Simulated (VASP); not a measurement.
Computed with PBEsol GGA, VASP's PBE PAW potentials (set 64) (plane waves; VASP 6.6.1).

A VASP calculation is set up with these files.

### KPOINTS
```
k-points along high-symmetry lines
10
Line-mode
Reciprocal
  0.000000   0.000000   0.000000 ! GAMMA
  0.500000   0.000000   0.000000 ! M

  0.500000   0.000000   0.000000 ! M
  0.333333   0.333333   0.000000 ! K

  0.333333   0.333333   0.000000 ! K
  0.000000   0.000000   0.000000 ! GAMMA

  0.000000   0.000000   0.000000 ! GAMMA
  0.000000   0.000000   0.500000 ! A

  0.000000   0.000000   0.500000 ! A
  0.500000   0.000000   0.500000 ! L

  0.500000   0.000000   0.500000 ! L
  0.333333   0.333333   0.500000 ! H

  0.333333   0.333333   0.500000 ! H
  0.000000   0.000000   0.500000 ! A

  0.500000   0.000000   0.500000 ! L
  0.500000   0.000000   0.000000 ! M

  0.333333   0.333333   0.500000 ! H
  0.333333   0.333333   0.000000 ! K
```

### INCAR
```
LCHARG  =  .FALSE.
LORBIT  =  11
ISMEAR  =  0
LASPH  =  .TRUE.   ! aspherical one-centre terms
NELM  =  100
LWAVE  =  .FALSE.
ICHARG  =  11
LREAL  =  .FALSE.
LMAXMIX  =  6   ! l cut-off of mixed one-centre charges
ALGO  =  Normal
SIGMA  =  0.05
GGA  =  PS   ! PBEsol
ENCUT  =  520   ! plane-wave cut-off (eV)
PREC  =  Accurate
SYSTEM  =  TaO
EDIFF  =  1E-7   ! SCF stop (eV)
```

**POSCAR**
```
TaO
1.0
  2.9060794100   0.0000000000   0.0000000000
 -1.4530397050   2.5167386008   0.0000000000
  0.0000000000   0.0000000000   6.7859911141
Ta O
2 2
Direct
  0.3333330000   0.6666670000   0.0383723554
  0.6666670000   0.3333330000   0.5383723554
  0.3333330000   0.6666670000   0.3366276446
  0.6666670000   0.3333330000   0.8366276446
```

POTCAR, in this order: Ta_pv O (PBE.64 set). Program: vasp_std. Read from the step before: CHGCAR.

Output

### OSZICAR
```
       N       E                     dE             d eps       ncg     rms          rms(c)
DAV:   1     0.298682088224E+03    0.29868E+03   -0.19917E+04  3780   0.170E+03
DAV:   2    -0.248079575164E+02   -0.32349E+03   -0.31461E+03  4323   0.459E+02
DAV:   3    -0.415512330817E+02   -0.16743E+02   -0.16490E+02  4911   0.946E+01
DAV:   4    -0.418046183234E+02   -0.25339E+00   -0.25255E+00  4601   0.116E+01
DAV:   5    -0.418105322147E+02   -0.59139E-02   -0.59116E-02  4904   0.144E+00
DAV:   6    -0.418106808075E+02   -0.14859E-03   -0.14858E-03  4813   0.184E-01
DAV:   7    -0.418106832489E+02   -0.24415E-05   -0.24419E-05  4930   0.210E-02
DAV:   8    -0.418106833131E+02   -0.64167E-07   -0.64572E-07  3722   0.257E-03
   1 F= -.41810683E+02 E0= -.41809490E+02  d E =-.238738E-02
```

File OUTCAR:
```
 val. band max:        6.6379115094   @ k =   0.5000   0.0000   0.0556

 cond. band min:       6.6753342665   @ k =   0.5000   0.0000   0.1111



 k-point     1 :       0.0000    0.0000    0.0000
  band No.  band energies     occupation
      1     -29.1260      2.00000
      2     -28.8558      2.00000
      3     -28.0068      2.00000
      4     -28.0068      2.00000
      5     -27.9966      2.00000
      6     -27.9966      2.00000
      7     -14.7895      2.00000
      8     -13.6178      2.00000
      9      -2.4486      2.00000
     10      -1.4565      2.00000
     11       1.0202      2.00000
     12       1.0202      2.00000
     13       1.5949      2.00000
     14       1.5949      2.00000
     15       3.1410      2.00000
     16       3.4001      2.00000
     17       6.9286      0.00000
     18       6.9286      0.00000
     19       7.5753      0.00000
     20       7.5753      0.00000
     21       9.4599      0.00000

 k-point     2 :       0.0556    0.0000    0.0000
  band No.  band energies     occupation
      1     -29.1183      2.00000
      2     -28.8515      2.00000
      3     -28.0409      2.00000
      4     -28.0314      2.00000
      5     -28.0144      2.00000
      6     -28.0039      2.00000
      7     -14.7606      2.00000
      8     -13.6093      2.00000
      9      -2.3747      2.00000
     10      -1.4086      2.00000
     11       0.8033      2.00000
     12       1.0074      2.00000
     13       1.4888      2.00000
     14       1.5978      2.00000
     15       3.3764      2.00000
     16       3.4151      2.00000
     17       6.7609      0.00481
     18       6.9941      0.00000
     19       7.4938      0.00000
     20       7.6660      0.00000
     21       9.2195      0.00000

 k-point     3 :       0.1111    0.0000    0.0000
  band No.  band energies     occupation
      1     -29.0958      2.00000
      2     -28.8393      2.00000
      3     -28.1381      2.00000
      4     -28.1302      2.00000
...
```

This is a metal: band 17 crosses the Fermi level, so the "val. band max" and "cond. band min" printed above don't bound a gap. The density is held fixed in this step, so its total energy and stress have no physical meaning. Unless said otherwise, spin-orbit coupling is left out, though it shifts the bands of the heavy elements here.

The structure was generated: TaO was put into the wurtzite type (P6_3mc), which need not be its known phase. It was relaxed first, which changed the volume by -39 %.
